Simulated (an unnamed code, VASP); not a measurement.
**SiGeH2: VASP beside the unnamed code**

```
Si Ge H
1.0
     4.02745    0.00000    0.00000
    -2.01372    3.41948    0.00000
     0.00000    0.00000   32.00000
Si Ge H
1 1 2
Direct
  0.33333 0.66667 0.51110
  0.66667 0.33333 0.48825
  0.33333 0.66667 0.55798
  0.66667 0.33333 0.43986
```

Change from the starting cell: strain along x +0.020, atoms relaxed.

Alike in both runs: task relaxation of the atoms; functional PBE; dispersion D3(BJ); k mesh 9 × 9 × 1; occupations gaussian, width 0.02 eV; no spin polarisation.

|  | VASP | unnamed code |
| --- | --- | --- |
| version | VASP 6.6.1 | unnamed code |
| potentials or method | VASP PAW PBE potentials, release 64 (Si, Ge_d, H) | scalar-relativistic, plane waves, PAW |
| plane-wave cutoff (eV) | 520 | 420 |
| valence electrons in the cell | 20 | 20 |

```tsv
	VASP	unnamed code	unnamed code less VASP
gap on the k mesh at the Fermi level, each at its own relaxed structure (eV)	1.66	1.66	-0.005
```

The unnamed code warned: «stress_scf_threshold_loose».
